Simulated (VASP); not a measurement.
# LuSe (I4/mmm) in VASP: further runs

The runs below take LuSe through single point, with PBEsol.

All numbers are computed with VASP 6.6.1; they aren't measurements. Logs are shortened: lines on timing, memory, paths and dates and some standing lists are left out, and cuts for length are marked.

### Step 1. The cell of the first run

It takes space group I4/mmm (No. 139, tetragonal). The conventional cell has a = 4.137 Å, b = 4.137 Å, c = 5.400 Å, α = 90.00°, β = 90.00°, γ = 90.00°. Within 3.6 Å of Lu (site symmetry 4/mmm) lie 6 Se at 2.70 to 2.92 Å. Se (site symmetry 4/mmm) has 6 Lu at 2.70 to 2.92 Å within 3.6 Å.

### Step 2. Single point, PBEsol (23.10 Å³/atom)

The input, INCAR:

```
  PREC = Accurate
  ENCUT = 520
  EDIFF = 1E-6
  ISMEAR = 0
  SIGMA = 0.15
  LREAL = False
  LASPH = True
  NELM = 80
  ALGO = Normal
  ISIF = 2
  LWAVE = False
  LCHARG = False
  GGA = PS
  NBANDS = 22
```

The input, KPOINTS:

```
Automatic mesh
0
Gamma
  16 16 16
```

The input, POSCAR:

```
LuSe
1.0
    0.0000000000      2.9249889202      2.6997647734
    2.9249889202      0.0000000000      2.6997647734
    2.9249889202      2.9249889202      0.0000000000
Lu Se
1 1
Direct
    0.5000000000      0.5000000000      0.5000000000
    0.0000000000      0.0000000000      0.0000000000
```

Potentials or basis: VASP PAW PBE potentials, release 64 (Lu, Se).

On the command line:

```sh
$ cat potpaw_PBE.64/Lu/POTCAR potpaw_PBE.64/Se/POTCAR > POTCAR
$ mpirun -np 1 vasp_std > vasp.out
```

OUTCAR:

```text
PREC = Accurate
   ENCUT = 520
   EDIFF = 1E-6
   ISMEAR = 0
   LREAL = False
   LASPH = True
   NELM = 80
   ISIF = 2
   GGA = PS

 ion  position               nearest neighbor table
   1  0.500  0.500  0.500-   2 2.70   2 2.70   2 2.92   2 2.92   2 2.92   2 2.92
   2  0.000  0.000  0.000-   1 2.70   1 2.70   1 2.92   1 2.92   1 2.92   1 2.92

  LATTYP: Found a body centered tetragonal cell.
 ALAT       =     4.1365590007
 C/A-ratio  =     1.3053191181

  Lattice vectors:

 A1 = (   0.0000000000,  -2.9249889202,  -2.6997647734)
 A2 = (   0.0000000000,   2.9249889202,  -2.6997647734)
 A3 = (   2.9249889202,   0.0000000000,   2.6997647734)

Analysis of symmetry for initial positions (statically):
=====================================================================
 Subroutine PRICEL returns:
 Original cell was already a primitive cell.

 Routine SETGRP: Setting up the symmetry group for a
 body centered tetragonal supercell.

 Subroutine GETGRP returns: Found 16 space group operations
 (whereof 16 operations were pure point group operations)
 out of a pool of 16 trial point group operations.

The static configuration has the point symmetry D_4h.

Analysis of symmetry for dynamics (positions and initial velocities):
=====================================================================
 Subroutine PRICEL returns:
 Original cell was already a primitive cell.

 Routine SETGRP: Setting up the symmetry group for a
 body centered tetragonal supercell.

 Subroutine GETGRP returns: Found 16 space group operations
 (whereof 16 operations were pure point group operations)
 out of a pool of 16 trial point group operations.

The dynamic configuration has the point symmetry D_4h.

 Subroutine INISYM returns: Found 16 space group operations
 (whereof 16 operations are pure point group operations),
 and found     1 'primitive' translations

----------------------------------------------------------------------------------------

                                     Primitive cell

  volume of cell :      46.1960

  direct lattice vectors                    reciprocal lattice vectors
     0.000000000  2.924988920  2.699764773    -0.170940818  0.170940818  0.185201320
     2.924988920  0.000000000  2.699764773     0.170940818 -0.170940818  0.185201320
     2.924988920  2.924988920  0.000000000     0.170940818  0.170940818 -0.185201320

  length of vectors
     3.980488665  3.980488665  4.136559001     0.304534162  0.304534162  0.304534162

  position of ions in fractional coordinates (direct lattice)
     0.500000000  0.500000000  0.500000000
     0.000000000  0.000000000  0.000000000

  ion indices of the primitive-cell ions
   primitive index   ion index
                 1           1
                 2           2

----------------------------------------------------------------------------------------

 KPOINTS: Automatic mesh

Automatic generation of k-mesh.
 Grid dimensions read from file:
 generate k-points for:   16   16   16

 Generating k-lattice:

  Cartesian coordinates                     Fractional coordinates (reciprocal lattice)
    -0.010683801  0.010683801  0.011575083     0.062500000  0.000000000  0.000000000
     0.010683801 -0.010683801  0.011575083     0.000000000  0.062500000  0.000000000
     0.010683801  0.010683801 -0.011575083     0.000000000  0.000000000  0.062500000

  Length of vectors
     0.019033385  0.019033385  0.019033385

  Shift w.r.t. Gamma in fractional coordinates (k-lattice)
     0.000000000  0.000000000  0.000000000

 Subroutine IBZKPT returns following result:
 ===========================================

 Found    349 irreducible k-points:

 Following reciprocal coordinates:
            Coordinates               Weight
  0.000000  0.000000  0.000000      1.000000
  0.062500 -0.000000  0.000000      8.000000
  0.125000 -0.000000  0.000000      8.000000
  0.187500 -0.000000  0.000000      8.000000
  0.250000 -0.000000  0.000000      8.000000
  0.312500 -0.000000  0.000000      8.000000
[... 16 lines left out ...]
 -0.125000  0.062500  0.000000      8.000000
 -0.062500  0.062500  0.000000      4.000000
 [... further k-points ...]
   k-points           NKPTS =    349   k-points in BZ     NKDIM =    349   number of bands    NBANDS=     22
   number of dos      NEDOS =    301   number of ions     NIONS =      2
   total plane-waves  NPLWV =  28800
   dimension x,y,z NGX =    30 NGY =   30 NGZ =   32
   dimension x,y,z NGXF=    60 NGYF=   60 NGZF=   64
   ions per type =               1   1
   NGX,Y,Z   is equivalent  to a cutoff of  12.53, 12.53, 12.86 a.u.
   NGXF,Y,Z  is equivalent  to a cutoff of  25.06, 25.06, 25.72 a.u.
 SYSTEM =  unknown system
   PREC   = accura    normal or accurate (medium, high low for compatibility)
   ISTART =      0    job   : 0-new  1-cont  2-samecut
   ICHARG =      2    charge: 1-file 2-atom 10-const
   ISPIN  =      1    spin polarized calculation?
   LNONCOLLINEAR =      F non collinear calculations
   LSORBIT =      F    spin-orbit coupling
   LASPH  =      T    aspherical Exc in radial PAW
   ENCUT  =  520.0 eV  38.22 Ry    6.18 a.u.   7.40  7.40  7.69*2*pi/ulx,y,z
   NELM   =     80;   NELMIN=  2; NELMDL= -5     # of ELM steps
   EDIFF  = 0.1E-05   stopping-criterion for ELM
   LREAL  =      F    real-space projection
   EDIFFG = 0.1E-04   stopping-criterion for IOM
   NSW    =      0    number of steps for IOM
   IBRION =     -1    ionic relax: 0-MD 1-quasi-New 2-CG
   NFREE  =      0    steps in history (QN), initial steepest desc. (CG)
   ISIF   =      2    stress and relaxation
   ISYM   =      2    0-nonsym 1-usesym 2-fastsym
   POTIM  = 0.5000    time-step for ionic-motion
   TEBEG  =    0.0;   TEEND  =   0.0 temperature during run
   PSTRESS=    0.0 pullay stress
   NELECT =      31.0000    total number of electrons
   NUPDOWN=      -1.0000    fix difference up-down
   EMIN   =  10.00;   EMAX   =-10.00  energy-range for DOS
   EFERMI =   0.00;   METHOD = LEGACY
   ISMEAR =     0;   SIGMA  =   0.15  broadening in eV -4-tet -1-fermi 0-gaus
   EFERMI_NEDOS =   21; number of points for ismear=-14 and -15
   IALGO  =     38    algorithm
   IMIX   =      4    mixing-type and parameters
     AMIX     =   0.40;   BMIX     =  1.00
     AMIX_MAG =   1.60;   BMIX_MAG =  1.00
  volume/ion in A,a.u.               =      23.10       155.87
  Fermi-wavevector in a.u.,A,eV,Ry     =   1.433268  2.708483 27.949848  2.054256
  Thomas-Fermi vector in A             =   2.552804
   LORBIT       =      0    0 simple, 1 ext, 2 COOP (PROOUT), +10 PAW based schemes
   GGA     = PS    functional components
   LHFCALC =     F    Hartree Fock is set to
   AEXX    =    0.0000 exact exchange contribution
   IVDW    =     0    specifies the selected vdW correction
   LEPSILON=     F    determine dielectric tensor
   LRPA    =     F    only Hartree local field effects (RPA)
 non-spin polarized calculation
 Gauss-broadening in eV      SIGMA  =   0.15
  energy-cutoff  :      520.00
  volume of cell :       46.20
 maximum number of plane-waves:      1261
 NGX is ok and might be reduce to    30
   NGX = 15   NGY = 15   NGZ = 15

 number of electron      31.0000001 magnetization

 Free energy of the ion-electron system (eV)
  ---------------------------------------------------
  ext. energy  EPLUGINS =         0.00000000
  ---------------------------------------------------
  free energy    TOTEN  =       -11.87662245 eV

  energy without entropy =      -11.86552521  energy(sigma->0) =      -11.87107383

 E-fermi :   5.2923     XC(G=0): -10.9190

 val. band max:        5.2831572486   @ k =   0.5000   0.0625   0.2500
 cond. band min:       5.2949552867   @ k =   0.1250  -0.0000   0.0625
 fundamental gap:      0.0117980381
 Fermi energy:         5.2922530070

 k-point     1 :       0.0000    0.0000    0.0000
  band No.  band energies     occupation
      1     -52.1826      2.00000
      2     -22.8444      2.00000
      3     -22.8444      2.00000
      4     -22.8351      2.00000
      5     -10.3063      2.00000
      6      -1.0154      2.00000
[... 14 lines left out ...]
     21       6.6475      0.00000
     22      11.7689      0.00000

 k-point     2 :       0.0625   -0.0000    0.0000
  band No.  band energies     occupation
      1     -52.1825      2.00000
      2     -22.8484      2.00000
      3     -22.8452      2.00000
      4     -22.8370      2.00000
      5     -10.2692      2.00000
      6      -1.0189      2.00000
[... 14 lines left out ...]
     21       6.8774      0.00000
     22      11.9409      0.00000

 k-point     3 :       0.1250   -0.0000    0.0000
  band No.  band energies     occupation
      1     -52.1821      2.00000
      2     -22.8636      2.00000
      3     -22.8475      2.00000
      4     -22.8386      2.00000
      5     -10.1618      2.00000
      6      -1.0361      2.00000
[... 14 lines left out ...]
     21       7.4982      0.00000
     22      12.4021      0.00000

 k-point     4 :       0.1875   -0.0000    0.0000
  band No.  band energies     occupation
      1     -52.1815      2.00000
      2     -22.8879      2.00000
      3     -22.8510      2.00000
      4     -22.8394      2.00000
      5      -9.9949      2.00000
      6      -1.0751      2.00000
[... 14 lines left out ...]
     21       8.3512      0.00000
     22      12.7972      0.00000

 k-point     5 :       0.2500   -0.0000    0.0000
  band No.  band energies     occupation
      1     -52.1808      2.00000
      2     -22.9165      2.00000
      3     -22.8552      2.00000
      4     -22.8399      2.00000
      5      -9.7869      2.00000
      6      -1.1706      2.00000
[... 14 lines left out ...]
     21       9.2463      0.00000
     22      12.2873      0.00000

 k-point     6 :       0.3125   -0.0000    0.0000
  band No.  band energies     occupation
      1     -52.1802      2.00000
      2     -22.9449      2.00000
      3     -22.8593      2.00000
      4     -22.8404      2.00000
      5      -9.5645      2.00000
      6      -1.4233      2.00000
[... 14 lines left out ...]
     21       9.8820      0.00000
     22      11.8201      0.00000

 k-point     7 :       0.3750   -0.0000    0.0000
  band No.  band energies     occupation
      1     -52.1796      2.00000
      2     -22.9688      2.00000
      3     -22.8628      2.00000
      4     -22.8407      2.00000
      5      -9.3618      2.00000
      6      -1.8017      2.00000
[... 324 lines left out ...]
      6      -1.4735      2.00000
[... 14 lines left out ...]
     21       9.4973      0.00000
     22      11.4372      0.00000

 k-point    21 :      -0.2500    0.0625    0.0000
  band No.  band energies     occupation
      1     -52.1806      2.00000
      2     -22.9214      2.00000
      3     -22.8549      2.00000
      4     -22.8462      2.00000
      5      -9.7447      2.00000
      6      -1.2022      2.00000
[... 14 lines left out ...]
     21       8.6239      0.00000
     22      11.7700      0.00000

 k-point    22 :      -0.1875    0.0625    0.0000
  band No.  band energies     occupation
      1     -52.1813      2.00000
      2     -22.8938      2.00000
      3     -22.8508      2.00000
      4     -22.8451      2.00000
      5      -9.9476      2.00000
      6      -1.0879      2.00000
[... 14 lines left out ...]
     21       7.7896      0.00000
     22      12.5928      0.00000

 k-point    23 :      -0.1250    0.0625    0.0000
  band No.  band energies     occupation
      1     -52.1819      2.00000
      2     -22.8701      2.00000
      3     -22.8474      2.00000
      4     -22.8429      2.00000
      5     -10.1141      2.00000
      6      -1.0421      2.00000
[... 14 lines left out ...]
     21       7.0364      0.00000
     22      12.6677      0.00000

 k-point    24 :      -0.0625    0.0625    0.0000
  band No.  band energies     occupation
      1     -52.1823      2.00000
      2     -22.8550      2.00000
      3     -22.8455      2.00000
      4     -22.8392      2.00000
      5     -10.2252      2.00000
      6      -1.0219      2.00000
[... 14 lines left out ...]
     21       6.7211      0.00000
     22      12.1772      0.00000

 [... further k-points ...]
[... 5 lines left out ...]
  --------------------------------------------------------------------------------------
  -------------------------------------------------------------------------------------
  Total       -2.4877532     -2.4877532      1.5043257      0.0000000      0.0000000      0.0000000
  in kB      -86.2806684    -86.2806684     52.1732748      0.0000000      0.0000000      0.0000000
  external PRESSURE =     -40.1293540 kB  Pullay stress =       0.0000000 kB

 VOLUME and BASIS-vectors are now :
 -----------------------------------------------------------------------------
  energy-cutoff  :      520.00
  volume of cell :       46.20
      direct lattice vectors                 reciprocal lattice vectors
     0.000000000  2.924988920  2.699764773    -0.170940818  0.170940818  0.185201320
     2.924988920  0.000000000  2.699764773     0.170940818 -0.170940818  0.185201320
     2.924988920  2.924988920  0.000000000     0.170940818  0.170940818 -0.185201320

 POSITION                                       TOTAL-FORCE (eV/Angst)
 -----------------------------------------------------------------------------------
      2.92499      2.92499      2.69976         0.000000      0.000000      0.000000
      0.00000      0.00000      0.00000        -0.000000      0.000000      0.000000
 -----------------------------------------------------------------------------------
    total drift:                                0.000000     -0.000000      0.000000

  FREE ENERGIE OF THE ION-ELECTRON SYSTEM (eV)
  ---------------------------------------------------
  free  energy   TOTEN  =       -11.8766224470 eV

  energy  without entropy=      -11.8655252084  energy(sigma->0) =      -11.87107383
```

Wall time 8.1 min (1 thread of AMD EPYC 7R13, shared host); peak memory 0.46 GiB.

What came out:

- Free energy: -11.8766 eV
- Pressure: -4.0 GPa
- Band gap on the k mesh: zero (an odd number of electrons rules out a gap without spin polarisation)

Stress tensor (GPa, compression positive):
```
-8.63  0.00  0.00
 0.00 -8.63  0.00
 0.00  0.00  5.22
```

Caveat: the stress differs along the axes, from -9 to 5 GPa; the PAW data sets were made with another functional, which shifts forces and pressure a little; spin-orbit coupling is left out, which moves the levels of the heavy elements.

### Step 3. Single point, PBEsol (23.10 Å³/atom)

The input, INCAR:

```
PREC     = Accurate       # precision mode
ENCUT    = 520            # plane-wave cutoff, eV
EDIFF    = 1E-6           # SCF threshold, eV
ISMEAR   = 0              # smearing method
SIGMA    = 0.15           # smearing width, eV
LREAL    = False          # projectors in reciprocal space
LASPH    = True           # aspherical terms in the spheres
NELM     = 80             # most SCF steps
ALGO     = Normal         # electronic algorithm
ISIF     = 2              # what is computed and relaxed
LWAVE    = False          # write WAVECAR
LCHARG   = True           # write CHGCAR
GGA      = PS             # functional
LELF     = True           # ELF
LVHAR    = True         
NBANDS   = 22             # bands
```

KPOINTS is that of step 2.

The input, POSCAR:

```
LuSe
1.0
    0.0000000000      2.7727783461      3.0043053380
    2.7727783461      0.0000000000      3.0043053380
    2.7727783461      2.7727783461      0.0000000000
Lu Se
1 1
Direct
    0.5000000000      0.5000000000      0.5000000000
    0.0000000000      0.0000000000      0.0000000000
```

Potentials or basis: VASP PAW PBE potentials, release 64 (Lu, Se).

On the command line:

```sh
$ cat potpaw_PBE.64/Lu/POTCAR potpaw_PBE.64/Se/POTCAR > POTCAR
$ mpirun -np 1 vasp_std > vasp.out
```

Wall time 9.6 min (1 thread of AMD EPYC 7R13, shared host); peak memory 0.46 GiB.

Results (log left out):

```yaml
Free_energy: -11.8990 eV
Pressure: -4.1 GPa
Band_gap_on_the_k_mesh: zero (an odd number of electrons rules out a gap without spin polarisation)
```

Stress tensor (GPa, compression positive):
```
 -1.03   0.00   0.00
  0.00  -1.03   0.00
  0.00   0.00 -10.33
```

Levels at points of the mesh, in eV from the Fermi level:
| k point | band 12 | band 13 | band 14 | band 15 | band 16 | band 17 | band 18 | band 19 | band 20 | band 21 |
| --- | --- | --- | --- | --- | --- | --- | --- | --- | --- | --- |
| (0.00, 0.00, 0.00) | -6.16 | -3.06 | -2.93 | -2.93 | -0.62 | -0.61 | 0.10 | 0.10 | 0.87 | 0.98 |
| (0.50, 0.00, 0.00) | -6.16 | -6.16 | -5.02 | -5.02 | 1.40 | 2.44 | 2.45 | 2.72 | 4.92 | 5.23 |
| (0.50, 0.50, 0.00) | -6.17 | -6.12 | -3.80 | -3.80 | -2.20 | 1.02 | 1.71 | 3.50 | 3.50 | 3.61 |
| (0.50, 0.00, 0.50) | -6.16 | -5.82 | -4.22 | -4.07 | -2.18 | 0.69 | 2.02 | 3.11 | 3.78 | 3.92 |

Caveat: the stress differs along the axes, from -10 to -1 GPa; the PAW data sets were made with another functional, which shifts forces and pressure a little; spin-orbit coupling is left out, which moves the levels of the heavy elements.

(Part 1 of 2 ends here.)
